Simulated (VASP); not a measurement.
# Ti4N3O (a cell with a defect) in VASP: relaxation of cell and atoms with PBEsol

Aim: the relaxation of cell and atoms of Ti4N3O (a cell with a defect) with PBEsol.

All numbers are computed with VASP 6.6.1; they aren't measurements. Logs are shortened: lines on timing, memory, paths and dates and some standing lists are left out, and cuts for length are marked.

### 1 The crystal as given

The cell holds a defect, 8 atoms: a = 4.240 Å, b = 4.240 Å, c = 4.240 Å, α = 90.00°, β = 90.00°, γ = 90.00°.

The cell was built by a generator and needn't be a form met in nature.

### 2 Relaxation of cell and atoms, PBEsol

INCAR

```
PREC = Accurate
ENCUT = 600
EDIFF = 1E-6
ISMEAR = 1
SIGMA = 0.2
LREAL = F
LASPH = T
NELM = 60
ALGO = Normal
ISIF = 3
LWAVE = F
LCHARG = F
GGA = PS
IBRION = 2
NSW = 60
EDIFFG = -0.005
KPAR = 4
```

KPOINTS

```
regular mesh
0
Gamma
  10 10 10
```

POSCAR

```
Ti4N3O
1.0
    4.2400000000      0.0000000000      0.0000000000
    0.0000000000      4.2400000000      0.0000000000
    0.0000000000      0.0000000000      4.2400000000
Ti N O
4 3 1
Direct
    0.0000000000      0.0000000000      0.0000000000
    0.0000000000      0.5000000000      0.5000000000
    0.5000000000      0.0000000000      0.5000000000
    0.5000000000      0.5000000000      0.0000000000
    0.5000000000      0.0000000000      0.0000000000
    0.0000000000      0.5000000000      0.0000000000
    0.0000000000      0.0000000000      0.5000000000
    0.5000000000      0.5000000000      0.5000000000
```

Potentials or basis: VASP PAW PBE potentials, release 64 (Ti_sv, N, O).

Started as:

```bash
> cat potpaw_PBE.64/Ti_sv/POTCAR potpaw_PBE.64/N/POTCAR potpaw_PBE.64/O/POTCAR > POTCAR
> mpirun -np 4 vasp_std > vasp.out
```

OUTCAR:

```text
PREC = Accurate
   ENCUT = 600
   EDIFF = 1E-6
   ISMEAR = 1
   LREAL = F
   LASPH = T
   NELM = 60
   ISIF = 3
   GGA = PS
   IBRION = 2
   NSW = 60
   EDIFFG = -0.005

 ion  position               nearest neighbor table
   1  0.000  0.000  0.000-   5 2.12   6 2.12   7 2.12   7 2.12   6 2.12   5 2.12
   2  0.000  0.500  0.500-   6 2.12   7 2.12   8 2.12   6 2.12   7 2.12   8 2.12
   3  0.500  0.000  0.500-   5 2.12   7 2.12   8 2.12   5 2.12   8 2.12   7 2.12
   4  0.500  0.500  0.000-   5 2.12   6 2.12   8 2.12   8 2.12   5 2.12   6 2.12
   5  0.500  0.000  0.000-   1 2.12   3 2.12   4 2.12   3 2.12   4 2.12   1 2.12
   6  0.000  0.500  0.000-   1 2.12   2 2.12   4 2.12   2 2.12   1 2.12   4 2.12
   7  0.000  0.000  0.500-   1 2.12   2 2.12   3 2.12   1 2.12   2 2.12   3 2.12
   8  0.500  0.500  0.500-   2 2.12   3 2.12   4 2.12   4 2.12   3 2.12   2 2.12

  LATTYP: Found a simple cubic cell.
 ALAT       =     4.2400000000

  Lattice vectors:

 A1 = (   4.2400000000,   0.0000000000,   0.0000000000)
 A2 = (   0.0000000000,   4.2400000000,   0.0000000000)
 A3 = (   0.0000000000,   0.0000000000,   4.2400000000)

Analysis of symmetry for initial positions (statically):
=====================================================================
 Subroutine PRICEL returns:
 Original cell was already a primitive cell.

 Routine SETGRP: Setting up the symmetry group for a
 simple cubic supercell.

 Subroutine GETGRP returns: Found 48 space group operations
 (whereof 48 operations were pure point group operations)
 out of a pool of 48 trial point group operations.

The static configuration has the point symmetry O_h .

Analysis of symmetry for dynamics (positions and initial velocities):
=====================================================================
 Subroutine PRICEL returns:
 Original cell was already a primitive cell.

 Routine SETGRP: Setting up the symmetry group for a
 simple cubic supercell.

 Subroutine GETGRP returns: Found 48 space group operations
 (whereof 48 operations were pure point group operations)
 out of a pool of 48 trial point group operations.

The dynamic configuration has the point symmetry O_h .

 Subroutine INISYM returns: Found 48 space group operations
 (whereof 48 operations are pure point group operations),
 and found     1 'primitive' translations

----------------------------------------------------------------------------------------

                                     Primitive cell

  volume of cell :      76.2250

  direct lattice vectors                    reciprocal lattice vectors
     4.240000000  0.000000000  0.000000000     0.235849057  0.000000000  0.000000000
     0.000000000  4.240000000  0.000000000     0.000000000  0.235849057  0.000000000
     0.000000000  0.000000000  4.240000000     0.000000000  0.000000000  0.235849057

  length of vectors
     4.240000000  4.240000000  4.240000000     0.235849057  0.235849057  0.235849057

  position of ions in fractional coordinates (direct lattice)
     0.000000000  0.000000000  0.000000000
     0.000000000  0.500000000  0.500000000
     0.500000000  0.000000000  0.500000000
     0.500000000  0.500000000  0.000000000
     0.500000000  0.000000000  0.000000000
     0.000000000  0.500000000  0.000000000
     0.000000000  0.000000000  0.500000000
     0.500000000  0.500000000  0.500000000

  ion indices of the primitive-cell ions
   primitive index   ion index
                 1           1
                 2           2
                 3           3
                 4           4
                 5           5
                 6           6
                 7           7
                 8           8

----------------------------------------------------------------------------------------

 KPOINTS: regular mesh

Automatic generation of k-mesh.
 Grid dimensions read from file:
 generate k-points for:   10   10   10

 Generating k-lattice:

  Cartesian coordinates                     Fractional coordinates (reciprocal lattice)
     0.023584906  0.000000000  0.000000000     0.100000000  0.000000000  0.000000000
     0.000000000  0.023584906  0.000000000     0.000000000  0.100000000  0.000000000
     0.000000000  0.000000000  0.023584906     0.000000000  0.000000000  0.100000000

  Length of vectors
     0.023584906  0.023584906  0.023584906

  Shift w.r.t. Gamma in fractional coordinates (k-lattice)
     0.000000000  0.000000000  0.000000000

 Subroutine IBZKPT returns following result:
 ===========================================

 Found     56 irreducible k-points:

 Following reciprocal coordinates:
            Coordinates               Weight
  0.000000  0.000000  0.000000      1.000000
  0.100000  0.000000  0.000000      6.000000
  0.200000  0.000000  0.000000      6.000000
  0.300000  0.000000  0.000000      6.000000
  0.400000  0.000000  0.000000      6.000000
  0.500000  0.000000  0.000000      3.000000
[... 16 lines left out ...]
  0.200000  0.100000  0.100000     24.000000
  0.300000  0.100000  0.100000     24.000000
 [... further k-points ...]
   k-points           NKPTS =     56   k-points in BZ     NKDIM =     56   number of bands    NBANDS=     41
   number of dos      NEDOS =    301   number of ions     NIONS =      8
   total plane-waves  NPLWV =  46656
   dimension x,y,z NGX =    36 NGY =   36 NGZ =   36
   dimension x,y,z NGXF=    72 NGYF=   72 NGZF=   72
   ions per type =               4   3   1
   NGX,Y,Z   is equivalent  to a cutoff of  14.12, 14.12, 14.12 a.u.
   NGXF,Y,Z  is equivalent  to a cutoff of  28.23, 28.23, 28.23 a.u.
 SYSTEM =  unknown system
   PREC   = accura    normal or accurate (medium, high low for compatibility)
   ISTART =      0    job   : 0-new  1-cont  2-samecut
   ICHARG =      2    charge: 1-file 2-atom 10-const
   ISPIN  =      1    spin polarized calculation?
   LNONCOLLINEAR =      F non collinear calculations
   LSORBIT =      F    spin-orbit coupling
   LASPH  =      T    aspherical Exc in radial PAW
   ENCUT  =  600.0 eV  44.10 Ry    6.64 a.u.   8.47  8.47  8.47*2*pi/ulx,y,z
   NELM   =     60;   NELMIN=  2; NELMDL= -5     # of ELM steps
   EDIFF  = 0.1E-05   stopping-criterion for ELM
   LREAL  =      F    real-space projection
   EDIFFG = -.5E-02   stopping-criterion for IOM
   NSW    =     60    number of steps for IOM
   IBRION =      2    ionic relax: 0-MD 1-quasi-New 2-CG
   NFREE  =      1    steps in history (QN), initial steepest desc. (CG)
   ISIF   =      3    stress and relaxation
   ISYM   =      2    0-nonsym 1-usesym 2-fastsym
   POTIM  = 0.5000    time-step for ionic-motion
   TEBEG  =    0.0;   TEEND  =   0.0 temperature during run
   PSTRESS=    0.0 pullay stress
   NELECT =      69.0000    total number of electrons
   NUPDOWN=      -1.0000    fix difference up-down
   EMIN   =  10.00;   EMAX   =-10.00  energy-range for DOS
   EFERMI =   0.00;   METHOD = LEGACY
   ISMEAR =     1;   SIGMA  =   0.20  broadening in eV -4-tet -1-fermi 0-gaus
   EFERMI_NEDOS =   21; number of points for ismear=-14 and -15
   IALGO  =     38    algorithm
   IMIX   =      4    mixing-type and parameters
     AMIX     =   0.40;   BMIX     =  1.00
     AMIX_MAG =   1.60;   BMIX_MAG =  1.00
  volume/ion in A,a.u.               =       9.53        64.30
  Fermi-wavevector in a.u.,A,eV,Ry     =   1.583648  2.992661 34.122611  2.507941
  Thomas-Fermi vector in A             =   2.683387
   LORBIT       =      0    0 simple, 1 ext, 2 COOP (PROOUT), +10 PAW based schemes
   GGA     = PS    functional components
   LHFCALC =     F    Hartree Fock is set to
   AEXX    =    0.0000 exact exchange contribution
   IVDW    =     0    specifies the selected vdW correction
   LEPSILON=     F    determine dielectric tensor
   LRPA    =     F    only Hartree local field effects (RPA)
 conjugate gradient relaxation of ions
 non-spin polarized calculation
 Methfessel and Paxton  Order N= 1 SIGMA  =   0.20
  energy-cutoff  :      600.00
  volume of cell :       76.23
 maximum number of plane-waves:      2562
 NGX is ok and might be reduce to    36
   NGX = 17   NGY = 17   NGZ = 17

--------------------------------------- Ionic step        1  -------------------------------------------

 number of electron      68.9999993 magnetization

 Free energy of the ion-electron system (eV)
  ---------------------------------------------------
  ext. energy  EPLUGINS =         0.00000000
  ---------------------------------------------------
  free energy    TOTEN  =       -80.88926374 eV

  energy without entropy =      -80.87509506  energy(sigma->0) =      -80.88454085

------------------------ aborting loop because EDIFF is reached ----------------------------------------

  FORCE on cell =-STRESS in cart. coord.  units (eV):
  Direction    XX          YY          ZZ          XY          YZ          ZX
  --------------------------------------------------------------------------------------
  -------------------------------------------------------------------------------------
  Total       -2.7175752     -2.7175752     -2.7175752     -0.0000000      0.0000000      0.0000000
  in kB      -57.1208391    -57.1208391    -57.1208391     -0.0000000      0.0000000      0.0000000
  external PRESSURE =     -57.1208391 kB  Pullay stress =       0.0000000 kB
[... 69 lines left out ...]
  energy  without entropy=      -80.8483393677  energy(sigma->0) =      -80.85720574

--------------------------------------- Ionic step        3  -------------------------------------------

 number of electron      68.9999997 magnetization

 Free energy of the ion-electron system (eV)
  ---------------------------------------------------
  ext. energy  EPLUGINS =         0.00000000
  ---------------------------------------------------
  free energy    TOTEN  =       -80.91773914 eV

  energy without entropy =      -80.90388729  energy(sigma->0) =      -80.91312186

 E-fermi :  11.8023     XC(G=0): -13.3303

 val. band max:       11.7930354230   @ k =   0.2000   0.1000   0.0000
 cond. band min:      11.8024578377   @ k =   0.2000   0.1000   0.1000
 fundamental gap:      0.0094224147
 Fermi energy:        11.8023449861

 k-point     1 :       0.0000    0.0000    0.0000
  band No.  band energies     occupation
      1     -45.8590      2.00000
      2     -45.7294      2.00000
      3     -45.7294      2.00000
      4     -45.6260      2.00000
      5     -22.5340      2.00000
      6     -22.5340      2.00000
[... 1045 lines left out ...]
     40      13.5297     -0.00000
     41      13.6200     -0.00000

 [... further k-points ...]

------------------------ aborting loop because EDIFF is reached ----------------------------------------

  FORCE on cell =-STRESS in cart. coord.  units (eV):
  Direction    XX          YY          ZZ          XY          YZ          ZX
  --------------------------------------------------------------------------------------
  -------------------------------------------------------------------------------------
  Total       -0.0164438     -0.0164438     -0.0164438      0.0000000      0.0000000     -0.0000000
  in kB       -0.3528599     -0.3528599     -0.3528599      0.0000000      0.0000000     -0.0000000
  external PRESSURE =      -0.3528599 kB  Pullay stress =       0.0000000 kB
[... 23 lines left out ...]
  FREE ENERGIE OF THE ION-ELECTRON SYSTEM (eV)
  ---------------------------------------------------
  free  energy   TOTEN  =       -80.9177391441 eV

  energy  without entropy=      -80.9038872857  energy(sigma->0) =      -80.91312186

 reached required accuracy - stopping structural energy minimisation
```

Wall time 1.8 min (4 MPI ranks of AMD EPYC 9R45 (Zen 5), shared host); peak memory 0.31 GiB.

Results:

```yaml
Free_energy: -80.9177 eV
Relaxed_volume: 9.33 Å³/atom
Relaxed_cell: a = 4.211 Å, b = 4.211 Å, c = 4.211 Å, α = 90.00°, β = 90.00°, γ = 90.00°
Space_group_after_relaxing_to_0.05_Å: Pm-3m (No. 221)
Energy_gained_by_relaxing: 3.6 meV/atom
Ionic_steps: 3
Pressure_after_relaxing: 0.0 GPa
Band_gap_on_the_k_mesh: none (metal or under the smearing width)
```

The path:
```tsv
step	energy change (eV)	largest force (eV/Å)	pressure (GPa)	volume (Å³)
1	0.0000	0.0000	-5.71	76.23
2	0.0276	0.0000	8.72	72.54
3	-0.0285	0.0000	-0.04	74.66
```

Final structure:
```
Ti N O
1.0
     4.21086    0.00000    0.00000
     0.00000    4.21086    0.00000
     0.00000    0.00000    4.21086
Ti N O
4 3 1
Direct
  0.00000 0.00000 0.00000
  0.00000 0.50000 0.50000
  0.50000 0.00000 0.50000
  0.50000 0.50000 0.00000
  0.50000 0.00000 0.00000
  0.00000 0.50000 0.00000
  0.00000 0.00000 0.50000
  0.50000 0.50000 0.50000
```

Caveat: the PAW data sets were made with another functional, which shifts forces and pressure a little; an odd number of electrons without spin polarisation forces a metal; a magnetic or distorted state may lie lower; semilocal functionals often make such compounds metallic where correlation or magnetic order opens a gap, which also shifts bond lengths.
